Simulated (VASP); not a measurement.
Computed with PBE GGA, VASP's PBE PAW potentials (set 64) (plane waves; VASP 6.6.1).

VASP ran on this input.

INCAR:
```
SYSTEM = YGe
PREC = Accurate
ENCUT = 300
EDIFF = 1E-6
NELM = 100
ALGO = Normal
LREAL = .FALSE.
LASPH = .TRUE.
ISMEAR = -1
SIGMA = 0.1
GGA = PE
LMAXMIX = 4
LWAVE = .FALSE.
LCHARG = .FALSE.
ISIF = 2
```

File KPOINTS_OPT:
```
k-points along high-symmetry lines
6
Line-mode
Reciprocal
  0.000000   0.000000   0.000000 ! GAMMA
  0.500000   0.000000   0.000000 ! M

  0.500000   0.000000   0.000000 ! M
  0.333333   0.333333   0.000000 ! K

  0.333333   0.333333   0.000000 ! K
  0.000000   0.000000   0.000000 ! GAMMA

  0.000000   0.000000   0.000000 ! GAMMA
  0.000000   0.000000   0.500000 ! A

  0.000000   0.000000   0.500000 ! A
  0.500000   0.000000   0.500000 ! L

  0.500000   0.000000   0.500000 ! L
  0.333333   0.333333   0.500000 ! H

  0.333333   0.333333   0.500000 ! H
  0.000000   0.000000   0.500000 ! A

  0.500000   0.000000   0.500000 ! L
  0.500000   0.000000   0.000000 ! M

  0.333333   0.333333   0.500000 ! H
  0.333333   0.333333   0.000000 ! K
```

POSCAR:
```
YGe
6.9512310
  1.0000000000   0.0000000000   0.0000000000
 -0.5000000719   0.8660254565   0.0000000000
  0.0000000000   0.0000000000   0.8069141998
Y Ge
3 3
Cartesian
  0.5000000000   0.0000000000   0.0000000000
  0.2499999640   0.4330127282   0.0000000000
 -0.2500000360   0.4330127282   0.0000000000
  0.0000000000   0.0000000000   0.0000000000
 -0.0000005480   0.5773505930   0.4034570999
  0.5000004760   0.2886748635   0.4034570999
```

**KPOINTS**
```
Automatic
0
G
 2 2 3
```

POTCAR, in this order: Y_sv Ge_d (PBE.64 set). Program: vasp_std.

At this cut-off the stress carries a Pulay error, which pulls relaxed volumes low.

### Question
Predict the energy per atom (σ→0), pressure, band gap (over mesh and band path).

### Answer

- energy per atom (σ→0): -5192 meV/atom
- band gap (over mesh and band path): none (metal, semimetal or under 0.01 eV)
- pressure: -85.8 kbar

The structure was generated: YGe was put into an ordered model structure, which need not be its known phase. The cell was not relaxed at this level. The k-mesh is coarse (spacing up to 0.52 per Å, 2π included), so the numbers may not be converged in it. The electron count is odd and the run is not spin-polarised, which forces a metal.
